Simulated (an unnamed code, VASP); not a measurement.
# Cross-check of NaClO3 between VASP and the unnamed code, part 2 of 3

Aim: how closely do two programs agree when they are given the same cell, functional and k mesh? The cell is generated by rule, not measured, and may not be a known phase. The cell is taken from a series of runs on this material, whose earlier steps may have relaxed or scaled it; both programs get it as it stands.

VASP 6.6.1 and the unnamed code.

So far: The starting structure; VASP: zone-centre phonons, PBEsol.

## 2. VASP: zone-centre phonons, PBEsol (continued)

Level of this step: PBEsol; plane waves and PAW (Na_pv, Cl, O); invented cell (VASP).

OUTCAR, selected parts (step 2):

```text
ion  position               nearest neighbor table
   1  0.037  0.037  0.037-
   2  0.501  0.501  0.501-   3 1.50   5 1.50   4 1.50
   3  0.864  0.419  0.419-   2 1.50
   4  0.419  0.419  0.864-   2 1.50
   5  0.419  0.864  0.419-   2 1.50

  LATTYP: Found a trigonal (rhomboedric) cell.
 ALAT       =     4.2585500812
 COS(alpha) =     0.1924930743

 Subroutine GETGRP returns: Found  6 space group operations
 (whereof  6 operations were pure point group operations)

The static configuration has the point symmetry C_3v.

 Found     32 irreducible k-points:

   k-points           NKPTS =     32   k-points in BZ     NKDIM =     32   number of bands    NBANDS=     22

   dimension x,y,z NGX =    36 NGY =   36 NGZ =   36
   dimension x,y,z NGXF=    72 NGYF=   72 NGZF=   72

   ENCUT  =  600.0 eV  44.10 Ry    6.64 a.u.   8.51  8.51  8.51*2*pi/ulx,y,z

   NELECT =      32.0000    total number of electrons

 k-points in reciprocal lattice and weights: Automatic mesh
   0.00000000  0.00000000  0.00000000       0.005
   0.16666667  0.00000000 -0.00000000       0.028
   0.33333333  0.00000000 -0.00000000       0.028
   0.50000000  0.00000000 -0.00000000       0.014
   0.16666667  0.16666667 -0.00000000       0.028
   0.33333333  0.16666667 -0.00000000       0.056
   0.50000000  0.16666667  0.00000000       0.056
  -0.33333333  0.16666667  0.00000000       0.056
  -0.16666667  0.16666667  0.00000000       0.028
[...]
-0.33333333  0.50000000  0.33333333       0.028
   0.50000000  0.50000000  0.50000000       0.005

 average (electrostatic) potential at core
       1 -46.7058       2 -99.6025       3 -74.0753       4 -74.0753       5 -74.0753

  Total       -0.2569610     -0.2569610     -0.1985308      0.0000000      0.0000000     -0.0000000
  in kB       -5.6094922     -5.6094922     -4.3339535      0.0000000      0.0000000     -0.0000000
  external PRESSURE =      -5.1843126 kB  Pullay stress =       0.0000000 kB

  energy-cutoff  :      600.00
  volume of cell :       73.39
      direct lattice vectors                 reciprocal lattice vectors
     2.705950757  1.562281398  2.893502398     0.184777938  0.106681592  0.115200642
    -2.705950757  1.562281398  2.893502398    -0.184777938  0.106681592  0.115200642
     0.000000000 -3.124562796  2.893502398     0.000000000 -0.213363184  0.115200642

[...]
2     0.00000    -2.00081     0.68414
    3     0.00000     0.12445    -0.72854
 ion    5
    1    -1.68138     0.55327     0.59249
    2     0.55327    -1.04251    -0.34207
    3     0.10778    -0.06223    -0.72854

 Eigenvectors and eigenvalues of the dynamical matrix
 ----------------------------------------------------

   1 f  =   26.961477 THz   169.403959 2PiTHz  899.338082 cm-1   111.503661 meV
             X         Y         Z           dx          dy          dz
      0.000000  0.000000  0.324977    -0.000000    0.000000   -0.011747
      0.000000  0.000000  4.349526     0.000000   -0.000000    0.524446
      1.204278  0.695290  4.923278    -0.363660   -0.209959   -0.255490
      0.000000 -1.390580  4.923278    -0.000000    0.419918   -0.255490
     -1.204278  0.695290  4.923278     0.363660   -0.209959   -0.255490

   2 f  =   26.730133 THz   167.950377 2PiTHz  891.621251 cm-1   110.546896 meV
             X         Y         Z           dx          dy          dz
      0.000000  0.000000  0.324977    -0.000000    0.018589    0.000000
      0.000000  0.000000  4.349526     0.000007   -0.628642   -0.000000
      1.204278  0.695290  4.923278     0.242713    0.164990    0.122138
      0.000000 -1.390580  4.923278    -0.000000    0.585393   -0.244280
     -1.204278  0.695290  4.923278    -0.242723    0.164995    0.122143

   3 f  =   26.730133 THz   167.950377 2PiTHz  891.621251 cm-1   110.546896 meV
             X         Y         Z           dx          dy          dz
      0.000000  0.000000  0.324977    -0.018589   -0.000000    0.000000
      0.000000  0.000000  4.349526     0.628642    0.000007   -0.000000
      1.204278  0.695290  4.923278    -0.445262   -0.242720   -0.211554
      0.000000 -1.390580  4.923278    -0.024859   -0.000007    0.000003
     -1.204278  0.695290  4.923278    -0.445257    0.242716    0.211551

   4 f  =   17.894936 THz   112.437200 2PiTHz  596.910821 cm-1    74.007476 meV
             X         Y         Z           dx          dy          dz
      0.000000  0.000000  0.324977     0.000000    0.000000    0.037756
      0.000000  0.000000  4.349526    -0.000000   -0.000000    0.538596
      1.204278  0.695290  4.923278     0.342598    0.197799   -0.282250
      0.000000 -1.390580  4.923278     0.000000   -0.395598   -0.282250
     -1.204278  0.695290  4.923278    -0.342598    0.197799   -0.282250

   5 f  =   13.489600 THz    84.757655 2PiTHz  449.964616 cm-1    55.788477 meV
             X         Y         Z           dx          dy          dz
      0.000000  0.000000  0.324977    -0.000000   -0.071044    0.000000
      0.000000  0.000000  4.349526     0.000001    0.365584    0.000000
      1.204278  0.695290  4.923278     0.436051   -0.403973   -0.072142
      0.000000 -1.390580  4.923278    -0.000002    0.351288    0.144284
     -1.204278  0.695290  4.923278    -0.436051   -0.403976   -0.072142

   6 f  =   13.489600 THz    84.757655 2PiTHz  449.964616 cm-1    55.788477 meV
             X         Y         Z           dx          dy          dz
      0.000000  0.000000  0.324977    -0.071044    0.000000    0.000000
      0.000000  0.000000  4.349526     0.365584   -0.000001    0.000000
      1.204278  0.695290  4.923278     0.099533    0.436052   -0.124954
      0.000000 -1.390580  4.923278    -0.655728   -0.000001   -0.000000
     -1.204278  0.695290  4.923278     0.099535   -0.436050    0.124954

   7 f  =    4.961449 THz    31.173705 2PiTHz  165.496132 cm-1    20.518896 meV
             X         Y         Z           dx          dy          dz
      0.000000  0.000000  0.324977    -0.000076    0.167891    0.000000
      0.000000  0.000000  4.349526    -0.000097    0.213888   -0.000000
      1.204278  0.695290  4.923278     0.011038   -0.174221    0.374100
      0.000000 -1.390580  4.923278     0.000082   -0.155224   -0.748789
     -1.204278  0.695290  4.923278    -0.010891   -0.174211    0.374689

   8 f  =    4.961449 THz    31.173705 2PiTHz  165.496132 cm-1    20.518896 meV
             X         Y         Z           dx          dy          dz
      0.000000  0.000000  0.324977    -0.167891   -0.000076    0.000000
      0.000000  0.000000  4.349526    -0.213888   -0.000097   -0.000000
      1.204278  0.695290  4.923278     0.161550   -0.010886   -0.648640
      0.000000 -1.390580  4.923278     0.180546    0.000070    0.000340
     -1.204278  0.695290  4.923278     0.161560    0.011044    0.648300

   9 f  =    4.228631 THz    26.569272 2PiTHz  141.051949 cm-1    17.488205 meV
             X         Y         Z           dx          dy          dz
      0.000000  0.000000  0.324977    -0.000000   -0.000000   -0.886230
      0.000000  0.000000  4.349526    -0.000000    0.000000    0.317120
      1.204278  0.695290  4.923278     0.019444    0.011226    0.193665
      0.000000 -1.390580  4.923278    -0.000000   -0.022452    0.193665
     -1.204278  0.695290  4.923278    -0.019444    0.011226    0.193665

  10 f  =    3.247049 THz    20.401808 2PiTHz  108.309883 cm-1    13.428708 meV
             X         Y         Z           dx          dy          dz
      0.000000  0.000000  0.324977     0.000080   -0.856869    0.000000
      0.000000  0.000000  4.349526    -0.000030    0.318152   -0.000000
      1.204278  0.695290  4.923278    -0.028781    0.219181    0.079715
      0.000000 -1.390580  4.923278    -0.000022    0.169359   -0.159457
     -1.204278  0.695290  4.923278     0.028746    0.219176    0.079741

  11 f  =    3.247049 THz    20.401808 2PiTHz  108.309883 cm-1    13.428708 meV
             X         Y         Z           dx          dy          dz
      0.000000  0.000000  0.324977     0.856869    0.000080    0.000000
      0.000000  0.000000  4.349526    -0.318152   -0.000030    0.000000
      1.204278  0.695290  4.923278    -0.185963    0.028743   -0.138101
      0.000000 -1.390580  4.923278    -0.235785   -0.000016    0.000015
     -1.204278  0.695290  4.923278    -0.185968   -0.028784    0.138086

  12 f/i=    0.015347 THz     0.096429 2PiTHz    0.511923 cm-1     0.063470 meV
             X         Y         Z           dx          dy          dz
      0.000000  0.000000  0.324977     0.000000    0.000000   -0.461554
      0.000000  0.000000  4.349526     0.000000    0.000000   -0.578192
      1.204278  0.695290  4.923278    -0.000055   -0.000032   -0.388442
      0.000000 -1.390580  4.923278     0.000000    0.000064   -0.388442
     -1.204278  0.695290  4.923278     0.000055   -0.000032   -0.388442

  13 f/i=    0.078336 THz     0.492201 2PiTHz    2.613016 cm-1     0.323973 meV
             X         Y         Z           dx          dy          dz
      0.000000  0.000000  0.324977     0.461213   -0.139565    0.000000
      0.000000  0.000000  4.349526     0.544971   -0.164910    0.000000
      1.204278  0.695290  4.923278     0.368008   -0.111411   -0.005498
      0.000000 -1.390580  4.923278     0.368066   -0.111349   -0.002328
     -1.204278  0.695290  4.923278     0.367983   -0.111330    0.007825

  14 f/i=    0.078336 THz     0.492201 2PiTHz    2.613016 cm-1     0.323973 meV
             X         Y         Z           dx          dy          dz
      0.000000  0.000000  0.324977    -0.139565   -0.461213   -0.000000
      0.000000  0.000000  4.349526    -0.164910   -0.544971   -0.000000
      1.204278  0.695290  4.923278    -0.111316   -0.368030    0.005862
      0.000000 -1.390580  4.923278    -0.111378   -0.367972   -0.007692
     -1.204278  0.695290  4.923278    -0.111397   -0.368054    0.001830

  15 f/i=    2.118359 THz    13.310040 2PiTHz   70.660839 cm-1     8.760823 meV
             X         Y         Z           dx          dy          dz
      0.000000  0.000000  0.324977     0.000000   -0.000000   -0.000000
      0.000000  0.000000  4.349526     0.000000    0.000000   -0.000000
      1.204278  0.695290  4.923278    -0.288675    0.500000   -0.000000
      0.000000 -1.390580  4.923278     0.577350    0.000000   -0.000000
     -1.204278  0.695290  4.923278    -0.288675   -0.500000    0.000000

 MACROSCOPIC STATIC DIELECTRIC TENSOR IONIC CONTRIBUTION
 ------------------------------------------------------
           6.035183    -0.000000     0.000000
          -0.000000     6.035183    -0.000000
           0.000000    -0.000000     2.228815
 ------------------------------------------------------

 ELASTIC MODULI CONTR FROM IONIC RELAXATION (kBar)
 Direction    XX          YY          ZZ          XY          YZ          ZX
 --------------------------------------------------------------------------------
 XX       -1687.6493   -362.0333   -269.6516      0.0000    -69.0175     -0.0000
 YY        -362.0333  -1687.6493   -269.6516     -0.0000     69.0175      0.0000
 ZZ        -269.6516   -269.6516   -420.6350     -0.0000      0.0000      0.0000
 XY           0.0000     -0.0000     -0.0000   -662.8080     -0.0000    -72.6465
 YZ         -69.0175     69.0175     -0.0000     -0.0000   -375.5114      0.0000
 ZX          -0.0000      0.0000     -0.0000    -72.6465      0.0000   -382.6099
 --------------------------------------------------------------------------------

 PIEZOELECTRIC TENSOR IONIC CONTR  for field in x, y, z        (C/m^2)
          XX          YY          ZZ          XY          YZ          ZX
  --------------------------------------------------------------------------------
  x     0.00000    -0.00000     0.00000    -0.43891    -0.00000     1.13917
  y    -0.43891     0.43891    -0.00000     0.00000     1.14098    -0.00000
  z     0.50594     0.50594     0.55574    -0.00000     0.00000     0.00000
```

The gap is read on the k-mesh alone, so it is an upper bound where the band edges lie off the mesh. Energies printed during the response cycles are not total energies of the cell. With imaginary modes the cell is no minimum, so the ionic parts of its dielectric, piezoelectric and elastic tensors have no meaning. The PAW data sets were made with PBE, which is usual practice but a small mismatch for other functionals.

(Continued in part 3 of 3.)

[Lines on the potential files, build, host, timing and source positions are cut from VASP's logs without a mark.]

[Logs are printed without paths, hosts, clocks, repeated set-up lines and the standing remarks that a program may print on its own settings, such as how far it seeks lower states.]

[Hosts, paths, dates, database ids (printed as entryN), source tags and the programs' standing remarks are cut or masked in the printed files.]
